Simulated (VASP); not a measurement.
# SF₄: constrained molecular dynamics against held coordinates

SF₄, molecule in box, 5 atoms in the cell. PBE, constrained or biased molecular dynamics; PAW potentials F, S (PBE set).

| Held coordinates | MD steps done | Energy drift (meV/atom/ps) | Spread of the total energy (meV/atom) | Largest error of a constraint | Time (s) |
|---|---|---|---|---|---|
| R 5 4 | 40 | -0.63 | 0.03 | 0.00000490 | 81 |
| R 5 3 | 40 | 1.02 | 0.11 | 0.00000500 | 67 |
| A 4 5 3 | 40 | -2.03 | 0.07 | 0.00000500 | 69 |
| M 5 4 3 | 40 | -3.53 | 0.06 | 0.00000500 | 70 |
| P 5 4 5 3 | 40 | -1.63 | 0.09 | 0.00000500 | 69 |
| W 5 4 1.86 9 14 | 40 | -3.23 | 0.14 | 0.00000480 | 69 |
| cX 5 | 40 | -20.73 | 0.31 | 0.00000490 | 69 |
| X 4 | 40 | -3.95 | 0.10 | 0.00000490 | 68 |
| difference of two bonds | 40 | -6.05 | 0.22 | 0.00000500 | 68 |
| norm of two bonds | 40 | -6.79 | 0.27 | 0.00000500 | 67 |
| coordination number | 40 | -0.68 | 0.06 | 0.00000500 | 69 |

Limits: the run is only 0.04 ps long, so its averages are rough.

## Input of the first row

INCAR:
```
SYSTEM = SF4
PREC = Normal
EDIFF = 1E-5
LREAL = .FALSE.
ALGO = Normal
NELMIN = 4
ISYM = 0
LWAVE = .FALSE.
LCHARG = .FALSE.
IBRION = 0
ISIF = 2
TEBEG = 350
POTIM = 1.0
RANDOM_SEED = 62184 0 0
ENCUT = 400
ISMEAR = 0
SIGMA = 0.02
MDALGO = 2
SMASS = 0
LBLUEOUT = .TRUE.
NSW = 40
```

KPOINTS:
```
k-points
0
Gamma
  1 1 1
```

ICONST:
```
R 5 4 0
R 5 3 7
A 4 5 3 7
M 5 4 3 7
P 5 4 5 3 7
W 5 4 1.86 9 14 7
cX 5 7
X 4 7
```

POSCAR:
```
SF4
1.0
    9.0000000000      0.0000000000      0.0000000000
    0.0000000000      8.0000000000      0.0000000000
    0.0000000000      0.0000000000      8.5000000000
F S
4 1
Direct
    0.4322777800      0.4300875100      0.6194705900
    0.6653777800      0.4008375000      0.5393058900
    0.3346222200      0.4489250100      0.3805294100
    0.5391444500      0.5991625000      0.4152470600
    0.5017444500      0.4139125000      0.4529058900
```

Commands:
```
cat potpaw_PBE.64/F/POTCAR potpaw_PBE.64/S/POTCAR > POTCAR
mpirun -np 1 vasp_gam > vasp.out
```

ICONST of row 11:
```
R 5 4 0
R 5 3 0
D 1.3 1.3 0
```

VASP 6.6.1 took 81 s on 1 core (AMD EPYC 9R14 (Zen 4)), a shared host.
